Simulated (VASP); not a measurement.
Consider the following.

```
CELL_PARAMETERS angstrom
     10.93707     0.00000     0.00000
      0.00000    10.93707     0.00000
      0.00000     0.00000    10.93707
ATOMIC_POSITIONS crystal
  Si 0.50000 0.00000 0.00000
  Si 0.62500 0.12500 0.12500
  Si 0.75000 0.25000 0.00000
  Si 0.87500 0.37500 0.12500
  Si 0.75000 0.00000 0.25000
  Si 0.87500 0.12500 0.37500
  Si 0.00000 0.00000 0.00000
  Si 0.12500 0.12500 0.12500
  Si 0.25000 0.25000 0.00000
  Si 0.37751 0.37545 0.12185
  Si 0.50000 0.50000 0.00000
  Si 0.62500 0.62500 0.12500
  Si 0.75000 0.75000 0.00000
  Si 0.87500 0.87500 0.12500
  Si 0.25000 0.00000 0.25000
  Si 0.37813 0.12597 0.37459
  Si 0.50186 0.25453 0.25126
  Si 0.62057 0.37168 0.37634
  Si 0.75000 0.50000 0.25000
  Si 0.87500 0.62500 0.37500
  Si 0.50000 0.00000 0.50000
  Si 0.62500 0.12500 0.62500
  Si 0.75000 0.25000 0.50000
  Si 0.87500 0.37500 0.62500
  Si 0.75000 0.00000 0.75000
  Si 0.87500 0.12500 0.87500
  Si 0.00000 0.50000 0.00000
  Si 0.12500 0.62500 0.12500
  Si 0.25000 0.75000 0.00000
  Si 0.37500 0.87500 0.12500
  Si 0.00000 0.25000 0.25000
  Si 0.12562 0.37510 0.37506
  Si 0.24963 0.50040 0.25071
  Si 0.37072 0.62222 0.37282
  Si 0.50000 0.75000 0.25000
  Si 0.62500 0.87500 0.37500
  Si 0.00000 0.00000 0.50000
  Si 0.12500 0.12500 0.62500
  Si 0.24560 0.24642 0.49766
  Si 0.37826 0.37049 0.62154
  Si 0.49807 0.50037 0.49645
  Si 0.62500 0.62500 0.62500
  Si 0.75000 0.75000 0.50000
  Si 0.87500 0.87500 0.62500
  Si 0.25000 0.00000 0.75000
  Si 0.37500 0.12500 0.87500
  Si 0.50000 0.25000 0.75000
  Si 0.62500 0.37500 0.87500
  Si 0.75000 0.50000 0.75000
  Si 0.87500 0.62500 0.87500
  Si 0.00000 0.75000 0.25000
  Si 0.12500 0.87500 0.37500
  Si 0.00000 0.50000 0.50000
  Si 0.12500 0.62500 0.62500
  Si 0.25000 0.75000 0.50000
  Si 0.37500 0.87500 0.62500
  Si 0.00000 0.25000 0.75000
  Si 0.12500 0.37500 0.87500
  Si 0.25000 0.50000 0.75000
  Si 0.37500 0.62500 0.87500
  Si 0.50000 0.75000 0.75000
  Si 0.62500 0.87500 0.87500
  Si 0.00000 0.75000 0.75000
  Si 0.12500 0.87500 0.87500
  H  0.37300 0.37334 0.37745
```
Cell charge +1.

All values below come from PBE GGA, VASP's PBE PAW potentials (set 64) (plane waves; VASP). Run with PREC = Normal, LREAL = Auto, ISYM = 0, NELECT = 256.0, EDIFF = 1E-5, 400 eV cut-off, 1×1×1 Γ-centred mesh, Gaussian smearing of 0.050 eV, potentials Si H.

The cell is charged, with a uniform compensating background. The supercell is sampled at Γ alone, which is coarse: total energies, pressure and levels can be off, energies of defects by several tenths of an eV.

Question: The ions are relaxed. Give the cell that the relaxation ends in.

Answer: 
```
CELL_PARAMETERS angstrom
     10.93707     0.00000     0.00000
      0.00000    10.93707     0.00000
      0.00000     0.00000    10.93707
ATOMIC_POSITIONS crystal
  Si 0.49921 0.00257 0.00273
  Si 0.61978 0.12939 0.12947
  Si 0.74653 0.24998 0.00289
  Si 0.87634 0.37389 0.12274
  Si 0.74674 0.00281 0.25002
  Si 0.87652 0.12282 0.37391
  Si 0.99908 0.00036 0.00014
  Si 0.12512 0.12452 0.12455
  Si 0.24872 0.24844 0.99748
  Si 0.37224 0.37688 0.11728
  Si 0.50070 0.50079 0.99799
  Si 0.62484 0.62440 0.12494
  Si 0.74921 0.74988 0.00013
  Si 0.87370 0.87553 0.12353
  Si 0.24862 0.99727 0.24850
  Si 0.37195 0.11704 0.37747
  Si 0.47540 0.27437 0.27479
  Si 0.63338 0.37723 0.37708
  Si 0.75269 0.50105 0.24845
  Si 0.87660 0.62429 0.37441
  Si 0.50069 0.99762 0.50115
  Si 0.62484 0.12515 0.62433
  Si 0.75275 0.24866 0.50090
  Si 0.87677 0.37429 0.62439
  Si 0.74914 0.00042 0.74977
  Si 0.87337 0.12370 0.87564
  Si 0.00018 0.50043 0.99945
  Si 0.12380 0.62562 0.12481
  Si 0.24855 0.74943 0.99943
  Si 0.37526 0.87305 0.12274
  Si 0.99936 0.25053 0.25046
  Si 0.12796 0.37343 0.37305
  Si 0.24985 0.50051 0.24895
  Si 0.37737 0.62182 0.37322
  Si 0.49929 0.75089 0.25061
  Si 0.62664 0.87375 0.37439
  Si 0.00054 0.99963 0.50031
  Si 0.12407 0.12514 0.62536
  Si 0.24989 0.24969 0.50044
  Si 0.37710 0.37372 0.62254
  Si 0.50182 0.50018 0.50041
  Si 0.62539 0.62601 0.62611
  Si 0.75019 0.74969 0.50054
  Si 0.87578 0.87431 0.62354
  Si 0.24879 0.99949 0.74907
  Si 0.37529 0.12270 0.87318
  Si 0.49928 0.25073 0.75105
  Si 0.62673 0.37450 0.87381
  Si 0.75032 0.50048 0.74966
  Si 0.87584 0.62375 0.87387
  Si 0.99733 0.75249 0.25057
  Si 0.12577 0.87305 0.37436
  Si 0.00091 0.49924 0.49928
  Si 0.12599 0.62393 0.62377
  Si 0.25089 0.74857 0.49910
  Si 0.37539 0.87292 0.62432
  Si 0.99730 0.25027 0.75256
  Si 0.12558 0.37419 0.87327
  Si 0.25042 0.49948 0.74920
  Si 0.37531 0.62421 0.87362
  Si 0.49921 0.75240 0.75282
  Si 0.62607 0.87600 0.87576
  Si 0.99936 0.75034 0.74999
  Si 0.12554 0.87418 0.87376
  H  0.38969 0.36186 0.36167
```
Cell charge +1.

Question: How much energy does the relaxation gain?

Answer: The energy (σ→0) changes by -7.0 meV/atom, in 41 ionic steps.

```json
[
 {"step": "1", "E(σ→0) (eV)": "-348.0512", "max force (eV/Å)": "1.188", "pressure (GPa)": "-0.53", "volume (Å³)": "1308.29"},
 {"step": "2", "E(σ→0) (eV)": "-348.2307", "max force (eV/Å)": "0.325", "pressure (GPa)": "-0.56", "volume (Å³)": "1308.29"},
 {"step": "3", "E(σ→0) (eV)": "-348.2329", "max force (eV/Å)": "0.318", "pressure (GPa)": "-0.56", "volume (Å³)": "1308.29"},
 {"step": "4", "E(σ→0) (eV)": "-348.2652", "max force (eV/Å)": "0.222", "pressure (GPa)": "-0.55", "volume (Å³)": "1308.29"},
 {"step": "5", "E(σ→0) (eV)": "-348.2882", "max force (eV/Å)": "0.260", "pressure (GPa)": "-0.55", "volume (Å³)": "1308.29"},
 {"step": "6", "E(σ→0) (eV)": "-348.3223", "max force (eV/Å)": "0.190", "pressure (GPa)": "-0.55", "volume (Å³)": "1308.29"},
 {"step": "7", "E(σ→0) (eV)": "-348.3434", "max force (eV/Å)": "0.184", "pressure (GPa)": "-0.55", "volume (Å³)": "1308.29"},
 {"step": "8", "E(σ→0) (eV)": "-348.3534", "max force (eV/Å)": "0.066", "pressure (GPa)": "-0.55", "volume (Å³)": "1308.29"},
 {"step": "9", "E(σ→0) (eV)": "-348.3538", "max force (eV/Å)": "0.065", "pressure (GPa)": "-0.55", "volume (Å³)": "1308.29"},
 {"step": "10", "E(σ→0) (eV)": "-348.3548", "max force (eV/Å)": "0.064", "pressure (GPa)": "-0.55", "volume (Å³)": "1308.29"},
 {"step": "11", "E(σ→0) (eV)": "-348.3543", "max force (eV/Å)": "0.069", "pressure (GPa)": "-0.55", "volume (Å³)": "1308.29"},
 {"step": "12", "E(σ→0) (eV)": "-348.3563", "max force (eV/Å)": "0.068", "pressure (GPa)": "-0.55", "volume (Å³)": "1308.29"},
 {"step": "13", "E(σ→0) (eV)": "-348.3590", "max force (eV/Å)": "0.098", "pressure (GPa)": "-0.55", "volume (Å³)": "1308.29"},
 {"step": "14", "E(σ→0) (eV)": "-348.3600", "max force (eV/Å)": "0.096", "pressure (GPa)": "-0.55", "volume (Å³)": "1308.29"},
 {"step": "15", "E(σ→0) (eV)": "-348.3627", "max force (eV/Å)": "0.101", "pressure (GPa)": "-0.55", "volume (Å³)": "1308.29"},
 {"step": "16", "E(σ→0) (eV)": "-348.3675", "max force (eV/Å)": "0.132", "pressure (GPa)": "-0.55", "volume (Å³)": "1308.29"},
 {"step": "17", "E(σ→0) (eV)": "-348.3760", "max force (eV/Å)": "0.204", "pressure (GPa)": "-0.54", "volume (Å³)": "1308.29"},
 {"step": "18", "E(σ→0) (eV)": "-348.3902", "max force (eV/Å)": "0.416", "pressure (GPa)": "-0.51", "volume (Å³)": "1308.29"},
 {"step": "19", "E(σ→0) (eV)": "-348.2315", "max force (eV/Å)": "1.033", "pressure (GPa)": "-0.33", "volume (Å³)": "1308.29"},
 {"step": "20", "E(σ→0) (eV)": "-348.3908", "max force (eV/Å)": "0.426", "pressure (GPa)": "-0.51", "volume (Å³)": "1308.29"},
 {"step": "21", "E(σ→0) (eV)": "-348.3906", "max force (eV/Å)": "0.467", "pressure (GPa)": "-0.48", "volume (Å³)": "1308.29"},
 {"step": "22", "E(σ→0) (eV)": "-348.3917", "max force (eV/Å)": "0.450", "pressure (GPa)": "-0.50", "volume (Å³)": "1308.29"},
 {"step": "23", "E(σ→0) (eV)": "-348.3921", "max force (eV/Å)": "0.451", "pressure (GPa)": "-0.50", "volume (Å³)": "1308.29"},
 {"step": "24", "E(σ→0) (eV)": "-348.3931", "max force (eV/Å)": "0.452", "pressure (GPa)": "-0.49", "volume (Å³)": "1308.29"},
 {"step": "25", "E(σ→0) (eV)": "-348.3950", "max force (eV/Å)": "0.452", "pressure (GPa)": "-0.48", "volume (Å³)": "1308.29"}
]
```

The cell is a supercell with a defect, built from Si (diamond): H_i, charge +1. The run is not spin-polarised, so no state with unpaired spins was tried.
